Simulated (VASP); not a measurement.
All values below come from PBE GGA with spin-orbit coupling, VASP's PBE PAW potentials (set 64) (plane waves; VASP).

VASP ran on this input.

**POSCAR**
```
PtTe2
1
    2.0150000000    -3.4900820000     0.0000000000
    2.0150000000     3.4900820000     0.0000000000
    0.0000000000     0.0000000000     5.2200000000
Te Pt
2 1
Direct
  0.3333330000   0.6666670000   0.2540000000
  0.6666670000   0.3333330000   0.7460000000
  0.0000000000   0.0000000000   0.0000000000
```

### INCAR
```
# general
SYSTEM         =  PtTe2
PREC           =  Accurate
ENCUT          =  300
LREAL          =  .FALSE.
LASPH          =  .TRUE.

# electronic loop
EDIFF          =  1E-6
NELM           =  100
ALGO           =  Normal
LMAXMIX        =  6

# smearing
ISMEAR         =  0
SIGMA          =  0.2

# functional
GGA            =  PE
GGA_COMPAT     =  .FALSE.

# spin
MAGMOM         =  0.0 0.0 0.0 0.0 0.0 0.0 0.0 0.0 0.0
LSORBIT        =  .TRUE.
LNONCOLLINEAR  =  .TRUE.

# ions
ISIF           =  2

# output
LWAVE          =  .FALSE.
LCHARG         =  .FALSE.
LORBIT         =  11
```

### KPOINTS
```
Automatic mesh
0
Gamma
10 10 7
0 0 0
```

POTCAR, in this order: Te Pt (PBE.64 set). Program: vasp_ncl.

The run wrote:

**OUTCAR**
```
 ion  position               nearest neighbor table
   1  0.333  0.667  0.254-   3 2.68   3 2.68   3 2.68   2 3.47   2 3.47   2 3.47   2 3.53   2 3.53
                             2 3.53
   2  0.667  0.333  0.746-   3 2.68   3 2.68   3 2.68   1 3.47   1 3.47   1 3.47   1 3.53   1 3.53
                             1 3.53
   3  0.000  0.000  0.000-   1 2.68   2 2.68   2 2.68   1 2.68   2 2.68   1 2.68
  LATTYP: Found a hexagonal cell.
 ALAT       =     4.0299996733
 C/A-ratio  =     1.2952854648
 Subroutine PRICEL returns:
 Original cell was already a primitive cell.
 Subroutine GETGRP returns: Found 12 space group operations
The static configuration has the point symmetry D_3d.
The dynamic configuration has the point symmetry D_3d.
The overall configuration has the point symmetry D_3d.
 Subroutine INISYM returns: Found 12 space group operations
 Subroutine IBZKPT returns following result:
 Found     80 irreducible k-points:

 Following reciprocal coordinates:
            Coordinates               Weight
  0.000000  0.000000  0.000000      1.000000
  0.100000  0.000000  0.000000      6.000000
  0.200000  0.000000  0.000000      6.000000
  0.300000  0.000000  0.000000      6.000000
...
```

### OSZICAR
```
       N       E                     dE             d eps       ncg     rms          rms(c)
DAV:   1     0.823949412486E+02    0.82395E+02   -0.66634E+03  4904   0.797E+02
DAV:   2    -0.991154221535E+01   -0.92306E+02   -0.88627E+02  6094   0.182E+02
DAV:   3    -0.143734151357E+02   -0.44619E+01   -0.43835E+01  5756   0.406E+01
DAV:   4    -0.144479470045E+02   -0.74532E-01   -0.74446E-01  5898   0.589E+00
DAV:   5    -0.144490999414E+02   -0.11529E-02   -0.11529E-02  5638   0.695E-01    0.149E+01
DAV:   6    -0.141706946381E+02    0.27841E+00   -0.22095E+00  4998   0.152E+01    0.104E+01
DAV:   7    -0.140710993775E+02    0.99595E-01   -0.50351E-01  4926   0.778E+00    0.479E+00
DAV:   8    -0.140539017651E+02    0.17198E-01   -0.56407E-02  5220   0.174E+00    0.146E+00
DAV:   9    -0.140482331916E+02    0.56686E-02   -0.14554E-02  5138   0.128E+00    0.508E-01
DAV:  10    -0.140483525576E+02   -0.11937E-03   -0.22580E-03  5500   0.329E-01    0.155E-01
DAV:  11    -0.140484190944E+02   -0.66537E-04   -0.17737E-04  5246   0.948E-02    0.675E-02
DAV:  12    -0.140484265709E+02   -0.74765E-05   -0.41682E-05  5464   0.447E-02    0.511E-02
DAV:  13    -0.140484230164E+02    0.35546E-05   -0.30191E-06  5216   0.133E-02    0.240E-02
DAV:  14    -0.140484242780E+02   -0.12616E-05   -0.11808E-06  3918   0.737E-03    0.125E-02
DAV:  15    -0.140484246688E+02   -0.39079E-06   -0.40027E-07  3054   0.436E-03
   1 F= -.14048425E+02 E0= -.14035040E+02  d E =-.267692E-01  mag=     0.0000    -0.0000     0.0000
```

**OUTCAR**
```
------------------------ aborting loop because EDIFF is reached ----------------------------------------
  FORCE on cell =-STRESS in cart. coord.  units (eV):
  Direction    XX          YY          ZZ          XY          YZ          ZX
  --------------------------------------------------------------------------------------
  Total        2.7357049      2.7357043      2.3425733      0.0000000      0.0000000      0.0000000
  in kB       59.6992191     59.6992062     51.1202066      0.0000000      0.0000000      0.0000000
  external PRESSURE =      56.8395440 kB  Pullay stress =       0.0000000 kB
  volume of cell :       73.42
      direct lattice vectors                 reciprocal lattice vectors
     2.015000000 -3.490082000  0.000000000     0.248138958 -0.143263110  0.000000000
     2.015000000  3.490082000  0.000000000     0.248138958  0.143263110  0.000000000
     0.000000000  0.000000000  5.220000000     0.000000000  0.000000000  0.191570881
  FREE ENERGIE OF THE ION-ELECTRON SYSTEM (eV)
  ---------------------------------------------------
  free  energy   TOTEN  =       -14.0484246688 eV

  energy  without entropy=      -14.0216554961  energy(sigma->0) =      -14.03504008

 total charge

# of ion       s       p       d       tot
------------------------------------------
    1        1.397   1.874   0.074   3.345
    2        1.397   1.874   0.074   3.345
    3        0.687   0.679   8.078   9.444
--------------------------------------------------
tot          3.481   4.427   8.227  16.134

 magnetization (x)

# of ion       s       p       d       tot
------------------------------------------
    1       -0.000  -0.000   0.000  -0.000
    2       -0.000  -0.000   0.000  -0.000
    3        0.000   0.000   0.000   0.000
--------------------------------------------------
tot         -0.000  -0.000   0.000  -0.000

 magnetization (y)

# of ion       s       p       d       tot
------------------------------------------
    1        0.000   0.000   0.000   0.000
    2        0.000   0.000   0.000   0.000
    3        0.000   0.000   0.000   0.000
--------------------------------------------------
tot          0.000   0.000   0.000   0.000

 magnetization (z)

# of ion       s       p       d       tot
------------------------------------------
    1        0.000   0.000   0.000   0.000
    2        0.000   0.000   0.000   0.000
    3       -0.000  -0.000   0.000  -0.000
--------------------------------------------------
tot         -0.000  -0.000   0.000  -0.000

 Ion:    1  E_soc:     -0.1962712

 Ion:    2  E_soc:     -0.1962712

 Ion:    3  E_soc:     -0.6692585
```
(Selected blocks of OUTCAR.)

At this cut-off the stress carries a Pulay error, which pulls relaxed volumes low.

The structure is a typed PtTe2 crystal. The cell was not relaxed at this level. The run is one of a series of settings (GGA_COMPAT = .FALSE., LNONCOLLINEAR = .TRUE., LSORBIT = .TRUE., MAGMOM = 0.0 0.0 0.0 0.0 0.0 0.0 0.0 0.0 0.0, program vasp_ncl against the base run), some of them coarse on purpose.
